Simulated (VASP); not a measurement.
# PbS: convergence, relaxation of the cell

PbS, Fm-3m (no. 225), 2 atoms in the cell. PBE; PAW potentials Pb_d, S (PBE set). VASP 6.6.1. The cell is changed on purpose: volume scaled by 0.95.

Wanted: cell volume within 0.2 %; lattice lengths within 0.1 %; shortest distances from each atom, periodic images included within 0.005 Å.

What the run is for: cell; Accuracy asked: standard.

Caution: the series after EDIFF ran at its loose choice, so their scatter is partly unfinished convergence.

The series start from Plane-wave cutoff (eV): 390; k-point mesh: 5 × 5 × 5; Relaxation passes: 2; Ionic threshold (EDIFFG): -0.005; Electronic threshold (eV): 1e-6; Precision mode (PREC): Accurate; Relaxation algorithm: IBRION=2 POTIM=0.5. Each series keeps the choices made before it, and each single choice may use up half of a tolerance. Times cover all steps of a run.

## Plane-wave cutoff (eV)

| Plane-wave cutoff (eV) | Cell volume (Å³) | Lattice lengths, largest deviation against the largest value | Shortest distances from each atom, periodic images included, largest deviation (Å) | Time (s) |
|---|---|---|---|---|
| 260 | 53.59 | 0.29 % | 0.0088 | 18 |
| 300 | 53.56 | 0.31 % | 0.0094 | 20 |
| 340 | 53.67 | 0.24 % | 0.0072 | 34 |
| 390 | 53.98 | 0.049 % | 0.0015 | 28 |
| 460 | 54.04 | 0.012 % | 0.0004 | 35 |
| 550 | 54 | 0.038 % | 0.0011 | 31 |
| 690 (reference) | 54.06 | 0 % | 0.0000 | 45 |

Chosen: 690; the next looser run is off by more than half of the tolerance, so convergence isn't shown beyond this value.

## k-point mesh

| k-point mesh | Cell volume (Å³) | Lattice lengths, largest deviation against the largest value | Shortest distances from each atom, periodic images included, largest deviation (Å) | Time (s) |
|---|---|---|---|---|
| 3 × 3 × 3 | 53.27 | 0.59 % | 0.0176 | 31 |
| 4 × 4 × 4 | 54.31 | 0.054 % | 0.0016 | 40 |
| 5 × 5 × 5 | 54.06 | 0.097 % | 0.0029 | 45 |
| 7 × 7 × 7 | 54.19 | 0.02 % | 0.0006 | 77 |
| 8 × 8 × 8 (reference) | 54.22 | 0 % | 0.0000 | 96 |

Chosen: 7 × 7 × 7, the loosest value from which every tighter one stays within half of the tolerance.

## Relaxation passes

| Relaxation passes | Cell volume (Å³) | Lattice lengths, largest deviation against the largest value | Shortest distances from each atom, periodic images included, largest deviation (Å) | Time (s) |
|---|---|---|---|---|
| 1 | 54.19 | 0 % | 0.0000 | 66 |
| 2 | 54.19 | 0 % | 0.0000 | 77 |
| 3 (reference) | 54.19 | 0 % | 0.0000 | 95 |

Chosen: 1.

## Ionic threshold (EDIFFG)

| Ionic threshold (EDIFFG) | Cell volume (Å³) | Lattice lengths, largest deviation against the largest value | Shortest distances from each atom, periodic images included, largest deviation (Å) | Time (s) |
|---|---|---|---|---|
| -0.05 | 54.19 | 0.00047 % | 0.0000 | 58 |
| -0.02 | 54.19 | 0.00047 % | 0.0000 | 62 |
| -0.01 | 54.19 | 0.00047 % | 0.0000 | 56 |
| -0.005 | 54.19 | 0.00047 % | 0.0000 | 66 |
| -0.002 (reference) | 54.18 | 0 % | 0.0000 | 71 |

Chosen: -0.05.

## Electronic threshold (eV)

| Electronic threshold (eV) | Cell volume (Å³) | Lattice lengths, largest deviation against the largest value | Shortest distances from each atom, periodic images included, largest deviation (Å) | Time (s) |
|---|---|---|---|---|
| 0.0001 | 54.19 | 0.0061 % | 0.0002 | 51 |
| 1e-5 | 54.18 | 0.0038 % | 0.0001 | 51 |
| 1e-6 | 54.19 | 0.0023 % | 0.0001 | 58 |
| 1e-7 (reference) | 54.18 | 0 % | 0.0000 | 63 |

Chosen: 0.0001.

## Precision mode (PREC)

| Precision mode (PREC) | Cell volume (Å³) | Lattice lengths, largest deviation against the largest value | Shortest distances from each atom, periodic images included, largest deviation (Å) | Time (s) |
|---|---|---|---|---|
| Normal | 54.19 | 0.00024 % | 0.0000 | 33 |
| Accurate (reference) | 54.19 | 0 % | 0.0000 | 51 |

Chosen: Normal.

## Relaxation algorithm

| Relaxation algorithm | Cell volume (Å³) | Lattice lengths, largest deviation against the largest value | Shortest distances from each atom, periodic images included, largest deviation (Å) | Time (s) |
|---|---|---|---|---|
| IBRION=2 POTIM=0.5 | 54.19 | 0 % | 0.0000 | 33 |
| IBRION=2 POTIM=0.2 | 54.28 | 0.056 % | 0.0017 | 31 |
| IBRION=1 POTIM=0.5 | 54.03 | 0.1 % | 0.0031 | 30 |
| IBRION=1 POTIM=0.2 | 54.35 | 0.097 % | 0.0029 | 27 |

Chosen: IBRION=2 POTIM=0.5; no other choice that stays within half of the tolerance saves 30 % of the time.

## All choices together

| Input | Cell volume (Å³) | Lattice lengths, largest deviation against the largest value | Shortest distances from each atom, periodic images included, largest deviation (Å) | Time (s) |
|---|---|---|---|---|
| the program's defaults (naive) | 54.15 | 0.047 % | 0.0014 | 7.4 |
| chosen settings | 54.19 | 0.023 % | 0.0007 | 33 |
| reference settings throughout | 54.23 | 0 % | 0.0000 | 166 |

The chosen settings stay within the tolerance of the reference run, but the reference itself isn't shown to be converged in: Plane-wave cutoff (eV).

Values of the reference run: Lattice lengths: 4.249, 4.249, 4.249 Å; Shortest distances from each atom, periodic images included: 3.004, 3.004, 3.004, 3.004, 3.004, 3.004, 3.004, 3.004 Å.

## The input

INCAR.step1:
```
GGA = PE
ISMEAR = 0
SIGMA = 0.03
LWAVE = F
LCHARG = F
NSW = 80
PREC = Normal
LASPH = T
LREAL = F
ALGO = Normal
EDIFF = 1E-4
NELM = 120
GGA_COMPAT = F
IBRION = 2
ISIF = 3
EDIFFG = -0.05
NELMIN = 4
ENCUT = 690
EFERMI = MIDGAP
POTIM = 0.5
```

INCAR.step2, as INCAR.step1 but for:
```
- NSW = 80
- IBRION = 2
- ISIF = 3
- EDIFFG = -0.05
- NELMIN = 4
- POTIM = 0.5
+ ISIF = 2
```

KPOINTS:
```
Automatic mesh
0
Gamma
  7 7 7
  0 0 0
```

POSCAR.step1:
```
PbS
1.0
    0.0000000000      2.9154733381      2.9154733381
    2.9154733381      0.0000000000      2.9154733381
    2.9154733381      2.9154733381      0.0000000000
Pb S
1 1
Direct
    0.0000000000      0.0000000000      0.0000000000
    0.5000000000      0.5000000000      0.5000000000
```

Commands (each step's output is kept before the next begins):
```
cat potpaw_PBE.64/Pb_d/POTCAR potpaw_PBE.64/S/POTCAR > POTCAR
cp INCAR.step1 INCAR
cp POSCAR.step1 POSCAR
mpirun -np 1 vasp_std > vasp.out
cp CONTCAR POSCAR
cp INCAR.step2 INCAR
mpirun -np 1 vasp_std > vasp.out
```

The naive input happens to agree within the tolerance here, in 7.4 s.

The chosen input took VASP 6.6.1 33 s on 1 core (Intel Xeon Platinum 8488C (Sapphire Rapids)), a shared host.

## An input that fails: cutoff far too low, on coarse grids (PREC = Low)

It runs to its end, but against the unchanged starting input it is off by 27 % in the cell volume, 10 % in the lattice lengths, 0.3048 Å in the shortest distances from each atom, periodic images included.

Changes against the starting input:
```
(all steps)
- PREC = Accurate
- NELM = 120
- ENCUT = 390
+ PREC = Low
+ NELM = 90
+ ENCUT = 180
```
